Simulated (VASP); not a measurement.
# A VASP study of SiC (Moissanite) (PBE + D3(BJ)): structure first, properties next, part 3 of 4

Wanted: the relaxed cell of SiC (Moissanite) and its properties. The start is a cell from a database of measured crystal structures.

VASP 6.6.1; PBE with D3(BJ); plane waves and PAW (Si, C).

So far, gap on the k-mesh (eV): step 2 (full relaxation (PBE + D3(BJ))) 2.42. The relaxed cell has a = 3.070, c = 5.038 Å (conventional setting).

## 5. Density of states (PBE + D3(BJ))

Here the states are counted by energy and projected on the atoms. The mesh is finer than in the run before.

INCAR

```
SYSTEM = SiC
PREC = Accurate
ENCUT = 520
EDIFF = 1E-06
NELM = 100
ISMEAR = -5
SIGMA = 0.05
LREAL = .FALSE.
ALGO = Normal
GGA = PE
IVDW = 12
NBANDS = 22
LORBIT = 11
LWAVE = .FALSE.
LCHARG = .FALSE.
KPAR = 4
NEDOS = 2001
```

POSCAR

```
SiC
1.0
    3.0698443161      0.0000000000      0.0000000000
   -1.5349221581      2.6585631634      0.0000000000
    0.0000000000      0.0000000000      5.0377842446
Si C
2 2
Direct
    0.3333333333      0.6666666667      0.0046024370
    0.6666666667      0.3333333333      0.5046024370
    0.3333333333      0.6666666667      0.3803975630
    0.6666666667      0.3333333333      0.8803975630
```

KPOINTS

```
Automatic mesh
0
Gamma
15 15 8
0 0 0
```

PAW data sets: Si and C (PBE family, release 64).

Run with:

```console
$ mpirun -np 4 vasp_std
```

The program printed:

```text
[... set-up lines as in an earlier step ...]
 entering main loop
       N       E                     dE             d eps       ncg     rms          rms(c)
DAV:   1     0.202505824562E+02    0.20251E+02   -0.67015E+03  5940   0.651E+02
DAV:   2    -0.318566790084E+02   -0.52107E+02   -0.48825E+02  7702   0.134E+02
DAV:   3    -0.338471863893E+02   -0.19905E+01   -0.19736E+01  7532   0.214E+01
DAV:   4    -0.338573258340E+02   -0.10139E-01   -0.10138E-01  6970   0.188E+00
DAV:   5    -0.338573860577E+02   -0.60224E-04   -0.60223E-04  7560   0.139E-01    0.126E+01
DAV:   6    -0.301931058024E+02    0.36643E+01   -0.39579E+00  6768   0.114E+01    0.558E+00
DAV:   7    -0.301141840863E+02    0.78922E-01   -0.92015E-01  7526   0.469E+00    0.252E+00
DAV:   8    -0.300975782115E+02    0.16606E-01   -0.28882E-02  6776   0.942E-01    0.598E-01
DAV:   9    -0.300967790116E+02    0.79920E-03   -0.42161E-03  7458   0.379E-01    0.115E-01
DAV:  10    -0.300970895709E+02   -0.31056E-03   -0.85862E-04  6652   0.133E-01    0.542E-02
DAV:  11    -0.300971097353E+02   -0.20164E-04   -0.40549E-05  7404   0.371E-02    0.192E-02
DAV:  12    -0.300971102816E+02   -0.54628E-06   -0.71748E-06  7202   0.133E-02
   1 F= -.31307507E+02 E0= -.31307507E+02  d E =0.000000E+00
```

The job ended after 19 s (4 MPI ranks of Intel Xeon Platinum 8175M at 2.50GHz (Skylake/Cascade Lake), shared host; peak memory 0.93 GiB; 75 s of CPU time).

From OUTCAR (step 5):

```text
   k-points           NKPTS =    135   k-points in BZ     NKDIM =    135   number of bands    NBANDS=     22

   NELECT =      16.0000    total number of electrons

 E-fermi :   8.3450

 k-point     1 :       0.0000    0.0000    0.0000
  band No.  band energies     occupation
    ...
      4       7.0088      2.00000
      5       7.0088      2.00000
      6       8.2156      2.00000
      7       8.3290      2.00000
      8       8.3290      2.00000
      9      13.1820      0.00000
     10      14.6025      0.00000
     11      15.0293      0.00000
     12      15.0293      0.00000
     13      16.1259      0.00000
    ...

 Edisp (eV)   -1.21040

  Total      -0.00011    -0.00011    -0.00103     0.00000     0.00000     0.00000
  in kB      -0.00422    -0.00422    -0.04004     0.00000     0.00000     0.00000
  external pressure =       -0.02 kB  Pullay stress =        0.00 kB

 POSITION                                       TOTAL-FORCE (eV/Angst)
 -----------------------------------------------------------------------------------
     -0.00000      1.77238      0.02319         0.000000     -0.000000      0.000261
      1.53492      0.88619      2.54208        -0.000000     -0.000000      0.000261
     -0.00000      1.77238      1.91636        -0.000000     -0.000000     -0.000261
      1.53492      0.88619      4.43525         0.000000      0.000000     -0.000261
 -----------------------------------------------------------------------------------
    total drift:                               -0.000000     -0.000000     -0.000482

  FREE ENERGIE OF THE ION-ELECTRON SYSTEM (eV)
  ---------------------------------------------------
  free  energy   TOTEN  =       -31.3075069830 eV

  energy  without entropy=      -31.3075069830  energy(sigma->0) =      -31.30750698

[... 8 parts as in an earlier step ...]

[... 8 further parts left out ...]
```

This step gave:

- irreducible k-points: 135
- Fermi energy: 8.345 eV
- pressure: -0.001616 GPa
- least direct gap at k: 0.4667, 0, 0
- gap on the k-mesh: 2.263 eV
- least direct gap on the k-mesh: 3.995 eV

The density of states has structure finer than the step of the table below, so its rows give means over 1 eV, whole bins alone (the curve runs from -12.0 to 9.12 eV). Peaks (eV: height): total -10.7: 2.20, -1.8: 3.27, 7.1: 3.17, 8.7: 2.47; C p -7.4: 0.314, -1.8: 1.20, 8.7: 0.362; Si p -1.8: 0.557, 7.1: 0.561, 7.5: 0.462, 8.7: 0.426; Si s -7.4: 0.454, 7.1: 0.246, 8.7: 0.160; C s -10.7: 0.892, 7.1: 0.219.

States under -12.0 eV and over 9.1 eV are left out. Density of states against energy, zero at the valence-band top; means over each step; values in states/eV/cell:

```
energy (eV)    total      C p     Si p     Si s      C s
        -11     1.27   0.0110    0.131   0.0725    0.500
        -10   0.0598   2.5e-4  0.00703   9.2e-4   0.0259
         -9  0.00677  0.00111   7.5e-4  0.00109   1.7e-4
         -8     1.03    0.178   0.0658    0.257   0.0319
         -7     1.18    0.208   0.0925    0.248   0.0746
         -6     1.10    0.217    0.138    0.122   0.0785
         -5     1.27    0.293    0.189   0.0919   0.0573
         -4     1.48    0.391    0.241   0.0687   0.0457
         -3     2.01    0.615    0.348   0.0542   0.0326
         -2     2.50    0.892    0.416   0.0339   0.0222
         -1     1.25    0.510    0.166  0.00599  0.00528
          0    0.190   0.0876   0.0155   1.5e-4   3.1e-4
          1        0        0        0        0        0
          2  0.00437   2.1e-4   4.9e-4        0        0
          3    0.442   0.0230   0.0416   0.0275   0.0206
          4     1.31   0.0998    0.134   0.0726   0.0650
          5     1.40    0.117    0.169   0.0984   0.0718
          6     1.44    0.130    0.179    0.146   0.0539
          7     2.23    0.212    0.361    0.178    0.112
          8     1.91    0.231    0.340    0.127   0.0966
```

The gap on this mesh is 2.26 eV. In the top eV of the valence band the largest shares in the PAW spheres are C p 44 % and Si p 10 %. The rest lies in smaller channels or between the spheres.

## 6. Independent-particle dielectric function (PBE + D3(BJ))

LOPTICS sums transitions from filled to empty bands. NBANDS is raised for it.

INCAR

```
SYSTEM = SiC
PREC = Accurate
ENCUT = 520
EDIFF = 1E-06
NELM = 100
ISMEAR = 0
SIGMA = 0.05
LREAL = .FALSE.
ALGO = Normal
GGA = PE
IVDW = 12
NBANDS = 40
LORBIT = 11
LWAVE = .FALSE.
LCHARG = .FALSE.
KPAR = 4
LOPTICS = .TRUE.
NEDOS = 1500
CSHIFT = 0.1
```

POSCAR is that of step 5.

KPOINTS is that of step 5.

Run with:

```console
$ mpirun -np 4 vasp_std
```

The program printed:

```text
[... set-up lines as in an earlier step ...]
 entering main loop
       N       E                     dE             d eps       ncg     rms          rms(c)
DAV:   1     0.264265937127E+02    0.26427E+02   -0.57346E+03 10800   0.358E+02
DAV:   2    -0.322547140411E+02   -0.58681E+02   -0.55328E+02 13552   0.988E+01
DAV:   3    -0.338530092732E+02   -0.15983E+01   -0.15801E+01 13336   0.128E+01
DAV:   4    -0.338573753226E+02   -0.43660E-02   -0.43657E-02 12432   0.771E-01
DAV:   5    -0.338573865357E+02   -0.11213E-04   -0.11213E-04 13240   0.394E-02    0.126E+01
DAV:   6    -0.302045859832E+02    0.36528E+01   -0.49460E-01 11928   0.629E+00    0.509E+00
DAV:   7    -0.301121026910E+02    0.92483E-01   -0.60910E-01 13648   0.252E+00    0.269E+00
DAV:   8    -0.300976480109E+02    0.14455E-01   -0.16799E-02 12192   0.541E-01    0.248E-01
DAV:   9    -0.300968162274E+02    0.83178E-03   -0.85243E-04 12424   0.161E-01    0.121E-01
DAV:  10    -0.300970924955E+02   -0.27627E-03   -0.37079E-04 12136   0.602E-02    0.473E-02
DAV:  11    -0.300971099236E+02   -0.17428E-04   -0.11267E-05 13384   0.135E-02    0.149E-02
DAV:  12    -0.300971105650E+02   -0.64147E-06   -0.10081E-06 12160   0.380E-03
   1 F= -.31307507E+02 E0= -.31307507E+02  d E =-.254080E-13
 optical routines
 imaginary and real dielectric function
 recalculating local potential from charge density
 direction            1
 direction            2
 direction            3
```

The job ended after 32 s (4 MPI ranks; peak memory 1.4 GiB; 2.1 min of CPU time).

Parts of OUTCAR (step 6):

```text
   k-points           NKPTS =    135   k-points in BZ     NKDIM =    135   number of bands    NBANDS=     40

   NELECT =      16.0000    total number of electrons

 E-fermi :   8.5577

 k-point     1 :       0.0000    0.0000    0.0000
  band No.  band energies     occupation
    ...
      4       7.0088      2.00000
      5       7.0088      2.00000
      6       8.2156      2.00000
      7       8.3290      2.00000
      8       8.3290      2.00000
      9      13.1820      0.00000
     10      14.6026      0.00000
     11      15.0293      0.00000
     12      15.0293      0.00000
     13      16.1259      0.00000
    ...

 Edisp (eV)   -1.21040

  Total       0.00008     0.00008    -0.00136    -0.00000     0.00000     0.00000
  in kB       0.00308     0.00308    -0.05318    -0.00000     0.00000     0.00000
  external pressure =       -0.02 kB  Pullay stress =        0.00 kB

 POSITION                                       TOTAL-FORCE (eV/Angst)
 -----------------------------------------------------------------------------------
     -0.00000      1.77238      0.02319        -0.000000     -0.000000      0.000159
      1.53492      0.88619      2.54208         0.000000      0.000000      0.000159
     -0.00000      1.77238      1.91636        -0.000000      0.000000     -0.000159
      1.53492      0.88619      4.43525         0.000000     -0.000000     -0.000159
 -----------------------------------------------------------------------------------
    total drift:                               -0.000000     -0.000000     -0.000149

  FREE ENERGIE OF THE ION-ELECTRON SYSTEM (eV)
  ---------------------------------------------------
  free  energy   TOTEN  =       -31.3075072664 eV

  energy  without entropy=      -31.3075072664  energy(sigma->0) =      -31.30750727

 plasma frequency squared (from intraband transitions) (eV^2)
  --------------------------------------------------------------------------------------
       0.000      -0.000      -0.000
      -0.000       0.000      -0.000
      -0.000      -0.000       0.000

[... 10 parts as in an earlier step ...]

[... 6 further parts left out ...]
```

These are independent-particle spectra without excitons or local fields. Their onset and peaks carry the functional's gap error, and fine structure and low peaks depend on the mesh and on CSHIFT.

Numbers from this step:

```yaml
bands: 40
fermi_energy: 8.558 eV
pressure: -0.001567 GPa
```

The imaginary dielectric function has structure finer than the step of the table below, so its rows give means over 1 eV, whole bins alone (the curve runs from 0 to 25.0 eV). Peaks (eV: height): xx 6.9: 22.8, 7.9: 13.4; zz 5.9: 16.3, 6.5: 20.8, 7.6: 16.9.

The imaginary dielectric function by photon energy; means over each step:

```
photon energy (eV)      xx      zz
                 1  0.0241  0.0278
                 2  0.0560  0.0655
                 3   0.112   0.136
                 4   0.279   0.371
                 5    2.41    5.08
                 6    12.9    14.9
                 7    16.4    13.5
                 8    12.2    14.3
                 9    10.2    9.34
                10    6.33    5.30
                11    3.83    3.94
                12    3.02    2.74
                13    2.10    2.01
                14    1.52    1.56
                15    1.14   0.932
                16   0.838   0.793
                17   0.593   0.598
                18   0.455   0.491
                19   0.375   0.382
                20   0.253   0.338
                21   0.226   0.294
                22   0.208   0.237
                23   0.222   0.203
                24   0.239   0.197
```

The real dielectric function by photon energy:

```
photon energy (eV)       xx       zz
               0.0     7.13     7.48
               0.5     7.16     7.51
               1.0     7.24     7.62
               1.5     7.40     7.79
               2.0     7.63     8.06
               2.5     7.95     8.45
               3.0     8.41     9.00
               3.5     9.07     9.80
               4.0     10.1     11.1
               4.5     11.8     13.5
               5.0     14.3     17.5
               5.5     17.1     17.1
               6.0     16.9     10.1
               6.5     10.4     6.96
               7.0    -1.37     1.46
               7.5     2.54     6.64
               8.0   -0.527    -1.76
               8.5    -1.13    -3.43
               9.0    -4.15    -4.97
               9.5    -4.71    -5.35
              10.0    -4.40    -3.68
              10.5    -4.72    -4.20
              11.0    -3.26    -3.22
              11.5    -2.99    -3.32
              12.0    -2.94    -2.92
              12.5    -2.86    -2.60
              13.0    -2.71    -2.60
              13.5    -2.28    -2.07
              14.0    -2.04    -2.29
              14.5    -1.81    -1.93
              15.0    -1.69    -1.54
              15.5    -1.52    -1.37
              16.0    -1.26    -1.23
              16.5    -1.19    -1.09
              17.0    -1.09   -0.879
              17.5   -0.844   -0.794
              18.0   -0.745   -0.723
              18.5   -0.609   -0.602
              19.0   -0.541   -0.452
              19.5   -0.460   -0.388
              20.0   -0.345   -0.312
              20.5   -0.221   -0.232
              21.0   -0.147   -0.190
              21.5  -0.0915   -0.157
              22.0  0.00523  -0.0473
              22.5   0.0472  -0.0189
              23.0   0.0927   0.0446
              23.5    0.142    0.108
              24.0    0.168    0.117
              24.5    0.172    0.148
```

The mean of ε2 over directions passes 5 % of its top at 4.68 eV, against a least direct gap of 3.99 eV on this mesh, so the first direct transitions are weak, forbidden or few. The indirect gap (2.26 eV in the band run) doesn't show, since phonons are left out.

(Part 3 of 4 ends here.)

[Lines on the potential files, build, host, timing and source positions are cut from VASP's logs without a mark.]

[Logs are printed without paths, hosts, clocks, repeated set-up lines and the standing remarks that a program may print on its own settings, such as how far it seeks lower states.]

[Hosts, paths, dates, database ids (printed as entryN), source tags and the programs' standing remarks are cut or masked in the printed files.]

[A measured line is paired with the nearest computed mode of its activity, which favours agreement.]

[In band tables of VASP the shares of atoms and orbitals are scaled to a sum of 1 inside the atoms' spheres.]
